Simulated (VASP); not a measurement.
# NaH (I4/mmm) in VASP: notebook

The runs below take NaH through single point, with PBEsol.

All numbers are computed with VASP 6.6.1; they aren't measurements. Logs are shortened: lines on timing, memory, paths and dates and some standing lists are left out, and cuts for length are marked.

## Step 1: The cell of the first run

Symmetry: I4/mmm, No. 139, tetragonal system. The conventional cell has a = 3.373 Å, b = 3.373 Å, c = 4.801 Å, α = 90.00°, β = 90.00°, γ = 90.00°. Within 3.2 Å of H (site symmetry 4/mmm) lie 6 Na at 2.39 to 2.40 Å. Within 3.2 Å of Na (site symmetry 4/mmm) lie 6 H at 2.39 to 2.40 Å.

## Step 2: Single point, PBEsol

INCAR

```
SYSTEM = NaH
  ALGO = Normal
  EDIFF = 1E-6
  ENCUT = 520
  GGA = PS
  ISIF = 2
  ISMEAR = 0
  LASPH = .True.
  LCHARG = .False.
  LREAL = .False.
  LWAVE = .False.
  NBANDS = 16
  NELM = 80
  PREC = Accurate
  SIGMA = 0.01
```

KPOINTS

```
k-points
0
Gamma
  8 8 6
  0 0 0
```

POSCAR

```
NaH
1.0
    3.3730000000      0.0000000000      0.0000000000
    0.0000000000      3.3730000000      0.0000000000
    0.0000000000      0.0000000000      4.8012312067
H Na
2 2
Direct
    0.0000000000      0.0000000000      0.0000000000
    0.5000000000      0.5000000000      0.5000000000
    0.5000000000      0.5000000000      0.0000000000
    0.0000000000      0.0000000000      0.5000000000
```

Potentials or basis: VASP PAW PBE potentials, release 64 (H, Na_pv).

Run with:

```console
$ cat potpaw_PBE.64/H/POTCAR potpaw_PBE.64/Na_pv/POTCAR > POTCAR
$ mpirun -np 1 vasp_std > vasp.out
```

OUTCAR:

```text
SYSTEM = NaH
   EDIFF = 1E-6
   ENCUT = 520
   GGA = PS
   ISIF = 2
   ISMEAR = 0
   LASPH = .True.
   LREAL = .False.
   NELM = 80
   PREC = Accurate

 ion  position               nearest neighbor table
   1  0.000  0.000  0.000-
   2  0.500  0.500  0.500-
   3  0.500  0.500  0.000-
   4  0.000  0.000  0.500-

  LATTYP: Found a simple tetragonal cell.
 ALAT       =     3.3730000000
 C/A-ratio  =     1.4234305386

  Lattice vectors:

 A1 = (   3.3730000000,   0.0000000000,   0.0000000000)
 A2 = (   0.0000000000,   3.3730000000,   0.0000000000)
 A3 = (   0.0000000000,   0.0000000000,   4.8012312067)

Analysis of symmetry for initial positions (statically):
=====================================================================
 Subroutine PRICEL returns following result:

  LATTYP: Found a body centered tetragonal cell.
 ALAT       =     3.3730000000
 C/A-ratio  =     1.4234305386

  Lattice vectors:

 A1 = (   1.6865000000,  -1.6865000000,  -2.4006156033)
 A2 = (  -1.6865000000,   1.6865000000,  -2.4006156033)
 A3 = (   1.6865000000,   1.6865000000,   2.4006156033)

   2 primitive cells build up your supercell.

 Routine SETGRP: Setting up the symmetry group for a
 simple tetragonal supercell.

 Subroutine GETGRP returns: Found 16 space group operations
 (whereof 16 operations were pure point group operations)
 out of a pool of 16 trial point group operations.

The static configuration has the point symmetry D_4h.

Analysis of symmetry for dynamics (positions and initial velocities):
=====================================================================
 Subroutine PRICEL returns following result:

  LATTYP: Found a body centered tetragonal cell.
 ALAT       =     3.3730000000
 C/A-ratio  =     1.4234305386

  Lattice vectors:

 A1 = (   1.6865000000,  -1.6865000000,  -2.4006156033)
 A2 = (  -1.6865000000,   1.6865000000,  -2.4006156033)
 A3 = (   1.6865000000,   1.6865000000,   2.4006156033)

   2 primitive cells build up your supercell.

 Routine SETGRP: Setting up the symmetry group for a
 simple tetragonal supercell.

 Subroutine GETGRP returns: Found 16 space group operations
 (whereof 16 operations were pure point group operations)
 out of a pool of 16 trial point group operations.

The dynamic configuration has the point symmetry D_4h.

 Subroutine INISYM returns: Found 16 space group operations
 (whereof 16 operations are pure point group operations),
 and found     2 'primitive' translations

----------------------------------------------------------------------------------------

                                     Primitive cell

  volume of cell :      27.3121

  direct lattice vectors                    reciprocal lattice vectors
     1.686500000 -1.686500000 -2.400615603     0.296471983  0.000000000 -0.208279909
    -1.686500000  1.686500000 -2.400615603    -0.000000000  0.296471983 -0.208279909
     1.686500000  1.686500000  2.400615603     0.296471983  0.296471983  0.000000000

  length of vectors
     3.384009423  3.384009423  3.384009423     0.362320518  0.362320518  0.419274700

  position of ions in fractional coordinates (direct lattice)
     0.000000000  0.000000000  0.000000000
     0.500000000  0.500000000  0.000000000

  ion indices of the primitive-cell ions
   primitive index   ion index
                 1           1
                 2           4

----------------------------------------------------------------------------------------

 KPOINTS: k-points

Automatic generation of k-mesh.
 Grid dimensions read from file:
 generate k-points for:    8    8    6

 Generating k-lattice:

  Cartesian coordinates                     Fractional coordinates (reciprocal lattice)
     0.037058998  0.000000000  0.000000000     0.125000000  0.000000000  0.000000000
     0.000000000  0.037058998  0.000000000     0.000000000  0.125000000  0.000000000
     0.000000000  0.000000000  0.034713318     0.000000000  0.000000000  0.166666667

  Length of vectors
     0.037058998  0.037058998  0.034713318

  Shift w.r.t. Gamma in fractional coordinates (k-lattice)
     0.000000000  0.000000000  0.000000000

 Subroutine IBZKPT returns following result:
 ===========================================

 Found     60 irreducible k-points:

 Following reciprocal coordinates:
            Coordinates               Weight
  0.000000  0.000000  0.000000      1.000000
  0.125000  0.000000  0.000000      4.000000
  0.250000  0.000000  0.000000      4.000000
  0.375000  0.000000  0.000000      4.000000
  0.500000  0.000000  0.000000      2.000000
  0.125000  0.125000  0.000000      4.000000
[... 16 lines left out ...]
  0.375000  0.125000  0.166667     16.000000
  0.500000  0.125000  0.166667      8.000000
 [... further k-points ...]
   k-points           NKPTS =     60   k-points in BZ     NKDIM =     60   number of bands    NBANDS=     16
   number of dos      NEDOS =    301   number of ions     NIONS =      4
   total plane-waves  NPLWV =  28224
   dimension x,y,z NGX =    28 NGY =   28 NGZ =   36
   dimension x,y,z NGXF=    56 NGYF=   56 NGZF=   72
   ions per type =               2   2
   NGX,Y,Z   is equivalent  to a cutoff of  13.80, 13.80, 12.47 a.u.
   NGXF,Y,Z  is equivalent  to a cutoff of  27.60, 27.60, 24.93 a.u.
 SYSTEM =  NaH
   PREC   = accura    normal or accurate (medium, high low for compatibility)
   ISTART =      0    job   : 0-new  1-cont  2-samecut
   ICHARG =      2    charge: 1-file 2-atom 10-const
   ISPIN  =      1    spin polarized calculation?
   LNONCOLLINEAR =      F non collinear calculations
   LSORBIT =      F    spin-orbit coupling
   LASPH  =      T    aspherical Exc in radial PAW
   ENCUT  =  520.0 eV  38.22 Ry    6.18 a.u.   6.27  6.27  8.93*2*pi/ulx,y,z
   NELM   =     80;   NELMIN=  2; NELMDL= -5     # of ELM steps
   EDIFF  = 0.1E-05   stopping-criterion for ELM
   LREAL  =      F    real-space projection
   EDIFFG = 0.1E-04   stopping-criterion for IOM
   NSW    =      0    number of steps for IOM
   IBRION =     -1    ionic relax: 0-MD 1-quasi-New 2-CG
   NFREE  =      0    steps in history (QN), initial steepest desc. (CG)
   ISIF   =      2    stress and relaxation
   ISYM   =      2    0-nonsym 1-usesym 2-fastsym
   POTIM  = 0.5000    time-step for ionic-motion
   TEBEG  =    0.0;   TEEND  =   0.0 temperature during run
   PSTRESS=    0.0 pullay stress
   NELECT =      16.0000    total number of electrons
   NUPDOWN=      -1.0000    fix difference up-down
   EMIN   =  10.00;   EMAX   =-10.00  energy-range for DOS
   EFERMI =   0.00;   METHOD = LEGACY
   ISMEAR =     0;   SIGMA  =   0.01  broadening in eV -4-tet -1-fermi 0-gaus
   EFERMI_NEDOS =   21; number of points for ismear=-14 and -15
   IALGO  =     38    algorithm
   IMIX   =      4    mixing-type and parameters
     AMIX     =   0.40;   BMIX     =  1.00
     AMIX_MAG =   1.60;   BMIX_MAG =  1.00
  volume/ion in A,a.u.               =      13.66        92.16
  Fermi-wavevector in a.u.,A,eV,Ry     =   1.087226  2.054559 16.082900  1.182060
  Thomas-Fermi vector in A             =   2.223380
   LORBIT       =      0    0 simple, 1 ext, 2 COOP (PROOUT), +10 PAW based schemes
   GGA     = PS    functional components
   LHFCALC =     F    Hartree Fock is set to
   AEXX    =    0.0000 exact exchange contribution
   IVDW    =     0    specifies the selected vdW correction
   LEPSILON=     F    determine dielectric tensor
   LRPA    =     F    only Hartree local field effects (RPA)
 non-spin polarized calculation
 Gauss-broadening in eV      SIGMA  =   0.01
  energy-cutoff  :      520.00
  volume of cell :       54.62
 maximum number of plane-waves:      1488
 NGX is ok and might be reduce to    28
   NGX = 13   NGY = 13   NGZ = 17

 number of electron      15.9999988 magnetization

 Free energy of the ion-electron system (eV)
  ---------------------------------------------------
  ext. energy  EPLUGINS =         0.00000000
  ---------------------------------------------------
  free energy    TOTEN  =       -10.17131171 eV

  energy without entropy =      -10.17131171  energy(sigma->0) =      -10.17131171

 E-fermi :  -0.8592     XC(G=0):  -8.0013

 val. band max:       -0.9824838594   @ k =   0.5000   0.5000   0.5000
 cond. band min:       2.6264337366   @ k =   0.5000   0.0000   0.5000
 fundamental gap:      3.6089175960
 Fermi energy:        -0.8592233214

 k-point     1 :       0.0000    0.0000    0.0000
  band No.  band energies     occupation
      1     -23.0301      2.00000
      2     -22.9678      2.00000
      3     -22.9678      2.00000
      4     -22.9343      2.00000
      5     -22.9322      2.00000
      6     -22.9322      2.00000
[... 8 lines left out ...]
     15      14.6473      0.00000
     16      14.6614      0.00000

 k-point     2 :       0.1250    0.0000    0.0000
  band No.  band energies     occupation
      1     -23.0256      2.00000
      2     -22.9751      2.00000
      3     -22.9656      2.00000
      4     -22.9424      2.00000
      5     -22.9371      2.00000
      6     -22.9327      2.00000
[... 8 lines left out ...]
     15      13.0111      0.00000
     16      13.5950      0.00000

 k-point     3 :       0.2500    0.0000    0.0000
  band No.  band energies     occupation
      1     -23.0130      2.00000
      2     -22.9922      2.00000
      3     -22.9676      2.00000
      4     -22.9599      2.00000
      5     -22.9453      2.00000
      6     -22.9347      2.00000
[... 8 lines left out ...]
     15      13.2414      0.00000
     16      14.7372      0.00000

 k-point     4 :       0.3750    0.0000    0.0000
  band No.  band energies     occupation
      1     -23.0075      2.00000
      2     -22.9953      2.00000
      3     -22.9944      2.00000
      4     -22.9587      2.00000
      5     -22.9522      2.00000
      6     -22.9386      2.00000
[... 8 lines left out ...]
     15      13.1850      0.00000
     16      13.4387      0.00000

 k-point     5 :       0.5000    0.0000    0.0000
  band No.  band energies     occupation
      1     -23.0096      2.00000
      2     -23.0096      2.00000
      3     -22.9761      2.00000
      4     -22.9761      2.00000
      5     -22.9446      2.00000
      6     -22.9446      2.00000
[... 8 lines left out ...]
     15      12.6991      0.00000
     16      12.6991      0.00000

 k-point     6 :       0.1250    0.1250    0.0000
  band No.  band energies     occupation
      1     -23.0213      2.00000
      2     -22.9766      2.00000
      3     -22.9693      2.00000
      4     -22.9479      2.00000
      5     -22.9395      2.00000
      6     -22.9376      2.00000
[... 8 lines left out ...]
     15      12.6733      0.00000
     16      12.7859      0.00000
[... 267 lines left out ...]
 k-point    21 :       0.1250    0.1250    0.1667
  band No.  band energies     occupation
      1     -23.0190      2.00000
      2     -22.9740      2.00000
      3     -22.9654      2.00000
      4     -22.9589      2.00000
      5     -22.9402      2.00000
      6     -22.9361      2.00000
[... 8 lines left out ...]
     15      13.0773      0.00000
     16      13.5649      0.00000

 k-point    22 :       0.2500    0.1250    0.1667
  band No.  band energies     occupation
      1     -23.0143      2.00000
      2     -22.9840      2.00000
      3     -22.9802      2.00000
      4     -22.9620      2.00000
      5     -22.9443      2.00000
      6     -22.9418      2.00000
[... 8 lines left out ...]
     15      13.7179      0.00000
     16      14.1916      0.00000

 k-point    23 :       0.3750    0.1250    0.1667
  band No.  band energies     occupation
      1     -23.0185      2.00000
      2     -23.0049      2.00000
      3     -22.9805      2.00000
      4     -22.9560      2.00000
      5     -22.9534      2.00000
      6     -22.9460      2.00000
[... 8 lines left out ...]
     15      13.5920      0.00000
     16      14.2678      0.00000

 k-point    24 :       0.5000    0.1250    0.1667
  band No.  band energies     occupation
      1     -23.0191      2.00000
      2     -23.0191      2.00000
      3     -22.9670      2.00000
      4     -22.9670      2.00000
      5     -22.9503      2.00000
      6     -22.9503      2.00000
[... 8 lines left out ...]
     15      13.8941      0.00000
     16      13.8941      0.00000

 [... further k-points ...]
[... 5 lines left out ...]
  --------------------------------------------------------------------------------------
  -------------------------------------------------------------------------------------
  Total        0.0857410      0.0857410      0.0034628      0.0000000      0.0000000     -0.0000000
  in kB        2.5148598      2.5148598      0.1015669      0.0000000      0.0000000     -0.0000000
  external PRESSURE =       1.7104288 kB  Pullay stress =       0.0000000 kB

 VOLUME and BASIS-vectors are now :
 -----------------------------------------------------------------------------
  energy-cutoff  :      520.00
  volume of cell :       54.62
      direct lattice vectors                 reciprocal lattice vectors
     3.373000000  0.000000000  0.000000000     0.296471983  0.000000000  0.000000000
     0.000000000  3.373000000  0.000000000     0.000000000  0.296471983  0.000000000
     0.000000000  0.000000000  4.801231207     0.000000000  0.000000000  0.208279909

 POSITION                                       TOTAL-FORCE (eV/Angst)
 -----------------------------------------------------------------------------------
      0.00000      0.00000      0.00000         0.000000      0.000000      0.000000
      1.68650      1.68650      2.40062         0.000000      0.000000     -0.000000
      1.68650      1.68650      0.00000        -0.000000     -0.000000      0.000000
      0.00000      0.00000      2.40062         0.000000      0.000000      0.000000
 -----------------------------------------------------------------------------------
    total drift:                                0.000000      0.000000      0.000000

  FREE ENERGIE OF THE ION-ELECTRON SYSTEM (eV)
  ---------------------------------------------------
  free  energy   TOTEN  =       -10.1713117138 eV

  energy  without entropy=      -10.1713117138  energy(sigma->0) =      -10.17131171
```

Run time: 22 s. Hardware: 1 thread of Intel Xeon Platinum 8559C (Emerald Rapids), shared host; peak memory 0.19 GiB.

What came out:

```
Free energy            : -10.1713 eV
Pressure               : 0.2 GPa
Band gap on the k mesh : 3.61 eV
```

Stress tensor (GPa, compression positive):
```
0.25 0.00 0.00
0.00 0.25 0.00
0.00 0.00 0.01
```

Caveat: the PAW data sets were made with another functional, which shifts forces and pressure a little.

## Step 3: Single point, PBEsol

This run uses another cell than the first one, of 13.91 Å³/atom, 1.018 times its volume.

INCAR

```
SYSTEM = NaH
  PREC = Accurate
  ENCUT = 520
  EDIFF = 1E-6
  ISMEAR = 0
  SIGMA = 0.01
  LREAL = .False.
  LASPH = .True.
  NELM = 100
  ALGO = Normal
  ISIF = 2
  LWAVE = .False.
  LCHARG = .False.
  GGA = PS
  NBANDS = 16
```

KPOINTS

```
regular mesh
0
Gamma
  8 8 6
  0 0 0
```

Changes to POSCAR since step 2:

```diff
@@ -4,3 +4,3 @@
     0.0000000000      3.3730000000      0.0000000000
-    0.0000000000      0.0000000000      4.8012312067
+    0.0000000000      0.0000000000      4.8889003579
 H Na
```

Potentials or basis: VASP PAW PBE potentials, release 64 (H, Na_pv).

Run with:

```console
$ cat potpaw_PBE.64/H/POTCAR potpaw_PBE.64/Na_pv/POTCAR > POTCAR
$ mpirun -np 1 vasp_std > vasp.out
```

Wall time 25 s (1 thread of Intel Xeon Platinum 8559C (Emerald Rapids), shared host); peak memory 0.19 GiB.

Results (log left out):

| Item | Value |
| --- | --- |
| Free energy | -10.1692 eV |
| Pressure | -0.2 GPa |
| Band gap on the k mesh | 3.57 eV |

Stress tensor (GPa, compression positive):
```
 0.03  0.00  0.00
 0.00  0.03  0.00
 0.00  0.00 -0.78
```

Levels at points of the mesh, in eV from the valence-band top:
```tsv
k point	band 6	band 7	band 8	band 9	band 10	band 11
(0.00, 0.00, 0.00)	-21.99	-3.79	-0.29	4.23	9.97	10.51
(0.50, 0.00, 0.00)	-22.00	-1.25	-1.25	5.71	5.71	7.11
(0.50, 0.50, 0.00)	-22.03	-0.17	-0.17	4.51	4.51	9.73
(0.00, 0.00, 0.50)	-22.01	-2.45	-2.45	7.34	7.34	11.52
(0.50, 0.00, 0.50)	-22.00	-0.93	-0.93	3.57	3.57	10.70
(0.50, 0.50, 0.50)	-22.04	0.00	0.00	5.87	5.87	5.87
```

Caveat: the PAW data sets were made with another functional, which shifts forces and pressure a little. PBEsol gaps usually lie below the measured ones, often by a third to a half.
